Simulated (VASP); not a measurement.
A 63-atom supercell of Si (diamond) holds C on the Si site with a neighbouring Si vacancy in charge state -1. It is relaxed twice with PBE, and HSE06 then gives the energy at each fixed geometry, with the total moment held at 1 and at 3 μB. The numbers are results of HSE06 screened hybrid, VASP's PBE PAW potentials (set 64) (plane waves; VASP), not measurements. Settings: PREC = Normal, LREAL = Auto, ISYM = 0, NELECT = 253.0, EDIFF = 1E-5, 400 eV cut-off, 1×1×1 Γ-centred mesh, Gaussian smearing of 0.050 eV, potentials Si C.

The cell is charged, with a uniform compensating background. The supercell is sampled at Γ alone, which is coarse: total energies, pressure and levels can be off, energies of defects by several tenths of an eV.

Task: Which spin state lies lower, and by how much?

Result: The state with 1 μB lies lower, by 0.08 eV in this cell at Γ. So small a difference doesn't settle the order for an isolated defect.

The cell is a supercell with a defect, built from Si (diamond). The cell's shape and the atoms' positions come from PBE relaxations.
